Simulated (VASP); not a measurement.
# TeRh (Fm-3m) in VASP: a series of runs

Runs on TeRh. Level: PBEsol. Tasks: single point.

Program: VASP 6.6.1. These are calculated values, not measurements. Logs are shortened: lines on timing, memory, paths and dates and some standing lists are left out, and cuts for length are marked.

**1. The cell of the first run**

It takes space group Fm-3m (No. 225, cubic). The conventional cell has a = 5.486 Å, b = 5.486 Å, c = 5.486 Å, α = 90.00°, β = 90.00°, γ = 90.00°. Rh (site symmetry m-3m) has 6 Te at 2.74 Å within 3.6 Å. Within 3.6 Å of Te (site symmetry m-3m) lie 6 Rh at 2.74 Å.

**2. Single point, PBEsol (20.64 Å³/atom)**

INCAR

```
SYSTEM = TeRh
ALGO = Normal
EDIFF = 1E-6
ENCUT = 520
GGA = PS
ISIF = 2
ISMEAR = 0
LASPH = .True.
LCHARG = .False.
LREAL = .False.
LWAVE = .False.
NBANDS = 18
NELM = 100
PREC = Accurate
SIGMA = 0.05
```

KPOINTS

```
k-points
0
Gamma
  10 10 10
  0 0 0
```

POSCAR

```
TeRh
1.0
    0.0000000000      2.7430443398      2.7430443398
    2.7430443398      0.0000000000      2.7430443398
    2.7430443398      2.7430443398      0.0000000000
Rh Te
1 1
Direct
    0.5000000000      0.5000000000      0.5000000000
    0.0000000000      0.0000000000      0.0000000000
```

Potentials or basis: VASP PAW PBE potentials, release 64 (Rh_pv, Te).

Started as:

```
$ cat potpaw_PBE.64/Rh_pv/POTCAR potpaw_PBE.64/Te/POTCAR > POTCAR
$ mpirun -np 1 vasp_std > vasp.out
```

OUTCAR:

```text
SYSTEM = TeRh
   EDIFF = 1E-6
   ENCUT = 520
   GGA = PS
   ISIF = 2
   ISMEAR = 0
   LASPH = .True.
   LREAL = .False.
   NELM = 100
   PREC = Accurate

 ion  position               nearest neighbor table
   1  0.500  0.500  0.500-   2 2.74   2 2.74   2 2.74   2 2.74   2 2.74   2 2.74
   2  0.000  0.000  0.000-   1 2.74   1 2.74   1 2.74   1 2.74   1 2.74   1 2.74

  LATTYP: Found a face centered cubic cell.
 ALAT       =     5.4860886796

  Lattice vectors:

 A1 = (   0.0000000000,   2.7430443398,   2.7430443398)
 A2 = (   2.7430443398,   0.0000000000,   2.7430443398)
 A3 = (   2.7430443398,   2.7430443398,   0.0000000000)

Analysis of symmetry for initial positions (statically):
=====================================================================
 Subroutine PRICEL returns:
 Original cell was already a primitive cell.

 Routine SETGRP: Setting up the symmetry group for a
 face centered cubic supercell.

 Subroutine GETGRP returns: Found 48 space group operations
 (whereof 48 operations were pure point group operations)
 out of a pool of 48 trial point group operations.

The static configuration has the point symmetry O_h .

Analysis of symmetry for dynamics (positions and initial velocities):
=====================================================================
 Subroutine PRICEL returns:
 Original cell was already a primitive cell.

 Routine SETGRP: Setting up the symmetry group for a
 face centered cubic supercell.

 Subroutine GETGRP returns: Found 48 space group operations
 (whereof 48 operations were pure point group operations)
 out of a pool of 48 trial point group operations.

The dynamic configuration has the point symmetry O_h .

 Subroutine INISYM returns: Found 48 space group operations
 (whereof 48 operations are pure point group operations),
 and found     1 'primitive' translations

----------------------------------------------------------------------------------------

                                     Primitive cell

  volume of cell :      41.2789

  direct lattice vectors                    reciprocal lattice vectors
     0.000000000  2.743044340  2.743044340    -0.182279226  0.182279226  0.182279226
     2.743044340  0.000000000  2.743044340     0.182279226 -0.182279226  0.182279226
     2.743044340  2.743044340  0.000000000     0.182279226  0.182279226 -0.182279226

  length of vectors
     3.879250508  3.879250508  3.879250508     0.315716881  0.315716881  0.315716881

  position of ions in fractional coordinates (direct lattice)
     0.500000000  0.500000000  0.500000000
     0.000000000  0.000000000  0.000000000

  ion indices of the primitive-cell ions
   primitive index   ion index
                 1           1
                 2           2

----------------------------------------------------------------------------------------

 KPOINTS: k-points

Automatic generation of k-mesh.
 Grid dimensions read from file:
 generate k-points for:   10   10   10

 Generating k-lattice:

  Cartesian coordinates                     Fractional coordinates (reciprocal lattice)
    -0.018227923  0.018227923  0.018227923     0.100000000  0.000000000  0.000000000
     0.018227923 -0.018227923  0.018227923     0.000000000  0.100000000  0.000000000
     0.018227923  0.018227923 -0.018227923     0.000000000  0.000000000  0.100000000

  Length of vectors
     0.031571688  0.031571688  0.031571688

  Shift w.r.t. Gamma in fractional coordinates (k-lattice)
     0.000000000  0.000000000  0.000000000

 Subroutine IBZKPT returns following result:
 ===========================================

 Found     47 irreducible k-points:

 Following reciprocal coordinates:
            Coordinates               Weight
  0.000000  0.000000  0.000000      1.000000
  0.100000  0.000000  0.000000      8.000000
  0.200000  0.000000  0.000000      8.000000
  0.300000  0.000000  0.000000      8.000000
  0.400000  0.000000  0.000000      8.000000
  0.500000  0.000000  0.000000      4.000000
[... 16 lines left out ...]
  0.300000  0.300000  0.000000      6.000000
  0.400000  0.300000  0.000000     24.000000
 [... further k-points ...]
   k-points           NKPTS =     47   k-points in BZ     NKDIM =     47   number of bands    NBANDS=     18
   number of dos      NEDOS =    301   number of ions     NIONS =      2
   total plane-waves  NPLWV =  27000
   dimension x,y,z NGX =    30 NGY =   30 NGZ =   30
   dimension x,y,z NGXF=    60 NGYF=   60 NGZF=   60
   ions per type =               1   1
   NGX,Y,Z   is equivalent  to a cutoff of  12.86, 12.86, 12.86 a.u.
   NGXF,Y,Z  is equivalent  to a cutoff of  25.71, 25.71, 25.71 a.u.
 SYSTEM =  TeRh
   PREC   = accura    normal or accurate (medium, high low for compatibility)
   ISTART =      0    job   : 0-new  1-cont  2-samecut
   ICHARG =      2    charge: 1-file 2-atom 10-const
   ISPIN  =      1    spin polarized calculation?
   LNONCOLLINEAR =      F non collinear calculations
   LSORBIT =      F    spin-orbit coupling
   LASPH  =      T    aspherical Exc in radial PAW
   ENCUT  =  520.0 eV  38.22 Ry    6.18 a.u.   7.21  7.21  7.21*2*pi/ulx,y,z
   NELM   =    100;   NELMIN=  2; NELMDL= -5     # of ELM steps
   EDIFF  = 0.1E-05   stopping-criterion for ELM
   LREAL  =      F    real-space projection
   EDIFFG = 0.1E-04   stopping-criterion for IOM
   NSW    =      0    number of steps for IOM
   IBRION =     -1    ionic relax: 0-MD 1-quasi-New 2-CG
   NFREE  =      0    steps in history (QN), initial steepest desc. (CG)
   ISIF   =      2    stress and relaxation
   ISYM   =      2    0-nonsym 1-usesym 2-fastsym
   POTIM  = 0.5000    time-step for ionic-motion
   TEBEG  =    0.0;   TEEND  =   0.0 temperature during run
   PSTRESS=    0.0 pullay stress
   NELECT =      21.0000    total number of electrons
   NUPDOWN=      -1.0000    fix difference up-down
   EMIN   =  10.00;   EMAX   =-10.00  energy-range for DOS
   EFERMI =   0.00;   METHOD = LEGACY
   ISMEAR =     0;   SIGMA  =   0.05  broadening in eV -4-tet -1-fermi 0-gaus
   EFERMI_NEDOS =   21; number of points for ismear=-14 and -15
   IALGO  =     38    algorithm
   IMIX   =      4    mixing-type and parameters
     AMIX     =   0.40;   BMIX     =  1.00
     AMIX_MAG =   1.60;   BMIX_MAG =  1.00
  volume/ion in A,a.u.               =      20.64       139.28
  Fermi-wavevector in a.u.,A,eV,Ry     =   1.306888  2.469661 23.238163  1.707957
  Thomas-Fermi vector in A             =   2.437660
   LORBIT       =      0    0 simple, 1 ext, 2 COOP (PROOUT), +10 PAW based schemes
   GGA     = PS    functional components
   LHFCALC =     F    Hartree Fock is set to
   AEXX    =    0.0000 exact exchange contribution
   IVDW    =     0    specifies the selected vdW correction
   LEPSILON=     F    determine dielectric tensor
   LRPA    =     F    only Hartree local field effects (RPA)
 non-spin polarized calculation
 Gauss-broadening in eV      SIGMA  =   0.05
  energy-cutoff  :      520.00
  volume of cell :       41.28
 maximum number of plane-waves:      1139
 NGX is ok and might be reduce to    30
   NGX = 15   NGY = 15   NGZ = 15

 number of electron      21.0000002 magnetization

 Free energy of the ion-electron system (eV)
  ---------------------------------------------------
  ext. energy  EPLUGINS =         0.00000000
  ---------------------------------------------------
  free energy    TOTEN  =       -11.75548396 eV

  energy without entropy =      -11.75210644  energy(sigma->0) =      -11.75379520

 E-fermi :   9.1759     XC(G=0): -11.5787

 val. band max:        9.1317844935   @ k =   0.1000   0.1000   0.0000
 cond. band min:       9.1919462938   @ k =   0.5000   0.3000   0.1000
 fundamental gap:      0.0601618003
 Fermi energy:         9.1759295360

 k-point     1 :       0.0000    0.0000    0.0000
  band No.  band energies     occupation
      1     -36.4627      2.00000
      2     -36.4627      2.00000
      3     -36.4627      2.00000
      4      -4.1751      2.00000
      5       7.0184      2.00000
      6       7.0184      2.00000
[... 10 lines left out ...]
     17      19.1598      0.00000
     18      20.6686      0.00000

 k-point     2 :       0.1000    0.0000    0.0000
  band No.  band energies     occupation
      1     -36.4640      2.00000
      2     -36.4628      2.00000
      3     -36.4628      2.00000
      4      -4.0522      2.00000
      5       6.6165      2.00000
      6       6.6165      2.00000
[... 10 lines left out ...]
     17      19.0716      0.00000
     18      20.2497      0.00000

 k-point     3 :       0.2000    0.0000    0.0000
  band No.  band energies     occupation
      1     -36.4672      2.00000
      2     -36.4629      2.00000
      3     -36.4629      2.00000
      4      -3.6993      2.00000
      5       5.5703      2.00000
      6       5.9480      2.00000
[... 10 lines left out ...]
     17      19.1985      0.00000
     18      20.2725      0.00000

 k-point     4 :       0.3000    0.0000    0.0000
  band No.  band energies     occupation
      1     -36.4711      2.00000
      2     -36.4630      2.00000
      3     -36.4630      2.00000
      4      -3.1759      2.00000
      5       4.1759      2.00000
      6       5.3883      2.00000
[... 10 lines left out ...]
     17      19.4273      0.00000
     18      20.7779      0.00000

 k-point     5 :       0.4000    0.0000    0.0000
  band No.  band energies     occupation
      1     -36.4743      2.00000
      2     -36.4631      2.00000
      3     -36.4631      2.00000
      4      -2.6318      2.00000
      5       3.0326      2.00000
      6       5.0317      2.00000
[... 10 lines left out ...]
     17      21.0556      0.00000
     18      21.5220      0.00000

 k-point     6 :       0.5000    0.0000    0.0000
  band No.  band energies     occupation
      1     -36.4756      2.00000
      2     -36.4631      2.00000
      3     -36.4631      2.00000
      4      -2.3735      2.00000
      5       2.5660      2.00000
      6       4.9099      2.00000
[... 10 lines left out ...]
     17      21.9978      0.00000
     18      21.9979      0.00000

 k-point     7 :       0.1000    0.1000    0.0000
  band No.  band energies     occupation
      1     -36.4636      2.00000
      2     -36.4632      2.00000
      3     -36.4632      2.00000
      4      -4.0135      2.00000
      5       6.1471      2.00000
      6       6.8802      2.00000
[... 10 lines left out ...]
     17      18.6764      0.00000
     18      19.9442      0.00000

 k-point     8 :       0.2000    0.1000    0.0000
  band No.  band energies     occupation
      1     -36.4660      2.00000
      2     -36.4636      2.00000
      3     -36.4631      2.00000
      4      -3.7440      2.00000
      5       5.4011      2.00000
      6       6.3045      2.00000
[... 10 lines left out ...]
     17      19.0823      0.00000
     18      20.3727      0.00000
[... 229 lines left out ...]
     17      21.8792      0.00000
     18      22.4973      0.00000

 k-point    20 :      -0.4000    0.2000    0.0000
  band No.  band energies     occupation
      1     -36.4738      2.00000
      2     -36.4668      2.00000
      3     -36.4639      2.00000
      4      -2.3308      2.00000
      5       3.1319      2.00000
      6       4.7823      2.00000
[... 10 lines left out ...]
     17      21.0455      0.00000
     18      22.0784      0.00000

 k-point    21 :      -0.3000    0.2000    0.0000
  band No.  band energies     occupation
      1     -36.4722      2.00000
      2     -36.4671      2.00000
      3     -36.4631      2.00000
      4      -2.6042      2.00000
      5       3.4797      2.00000
      6       5.0392      2.00000
[... 10 lines left out ...]
     17      19.9427      0.00000
     18      22.4473      0.00000

 k-point    22 :      -0.2000    0.2000    0.0000
  band No.  band energies     occupation
      1     -36.4701      2.00000
      2     -36.4662      2.00000
      3     -36.4626      2.00000
      4      -3.0464      2.00000
      5       4.1330      2.00000
      6       5.2143      2.00000
[... 10 lines left out ...]
     17      19.4410      0.00000
     18      21.9448      0.00000

 k-point    23 :       0.3000    0.3000    0.0000
  band No.  band energies     occupation
      1     -36.4695      2.00000
      2     -36.4658      2.00000
      3     -36.4658      2.00000
      4      -3.0248      2.00000
      5       4.0343      2.00000
      6       6.4429      2.00000
[... 10 lines left out ...]
     17      19.9856      0.00000
     18      23.1432      0.00000

 k-point    24 :       0.4000    0.3000    0.0000
  band No.  band energies     occupation
      1     -36.4715      2.00000
      2     -36.4666      2.00000
      3     -36.4663      2.00000
      4      -2.7253      2.00000
      5       3.8509      2.00000
      6       5.8099      2.00000
[... 10 lines left out ...]
     17      21.9134      0.00000
     18      23.4508      0.00000

 [... further k-points ...]
[... 5 lines left out ...]
  --------------------------------------------------------------------------------------
  -------------------------------------------------------------------------------------
  Total       -1.6336483     -1.6336483     -1.6336483     -0.0000000      0.0000000     -0.0000000
  in kB      -63.4075070    -63.4075070    -63.4075070     -0.0000000      0.0000000     -0.0000000
  external PRESSURE =     -63.4075070 kB  Pullay stress =       0.0000000 kB

 VOLUME and BASIS-vectors are now :
 -----------------------------------------------------------------------------
  energy-cutoff  :      520.00
  volume of cell :       41.28
      direct lattice vectors                 reciprocal lattice vectors
     0.000000000  2.743044340  2.743044340    -0.182279226  0.182279226  0.182279226
     2.743044340  0.000000000  2.743044340     0.182279226 -0.182279226  0.182279226
     2.743044340  2.743044340  0.000000000     0.182279226  0.182279226 -0.182279226

 POSITION                                       TOTAL-FORCE (eV/Angst)
 -----------------------------------------------------------------------------------
      2.74304      2.74304      2.74304        -0.000000     -0.000000     -0.000000
      0.00000      0.00000      0.00000         0.000000      0.000000      0.000000
 -----------------------------------------------------------------------------------
    total drift:                                0.000000     -0.000000      0.000000

  FREE ENERGIE OF THE ION-ELECTRON SYSTEM (eV)
  ---------------------------------------------------
  free  energy   TOTEN  =       -11.7554839567 eV

  energy  without entropy=      -11.7521064420  energy(sigma->0) =      -11.75379520
```

Wall time 14 s (1 thread of Intel Xeon 6975P-C (Granite Rapids), shared host); peak memory 0.18 GiB.

What came out:

| Property | Result |
| --- | --- |
| Free energy | -11.7555 eV |
| Pressure | -6.3 GPa |
| Band gap on the k mesh | zero (an odd number of electrons rules out a gap without spin polarisation) |

Caveat: the cell is stretched beyond the rest volume of this level; the PAW data sets were made with another functional, which shifts forces and pressure a little; spin-orbit coupling is left out, which moves the levels of the heavy elements.

[end of part 1 of 2]
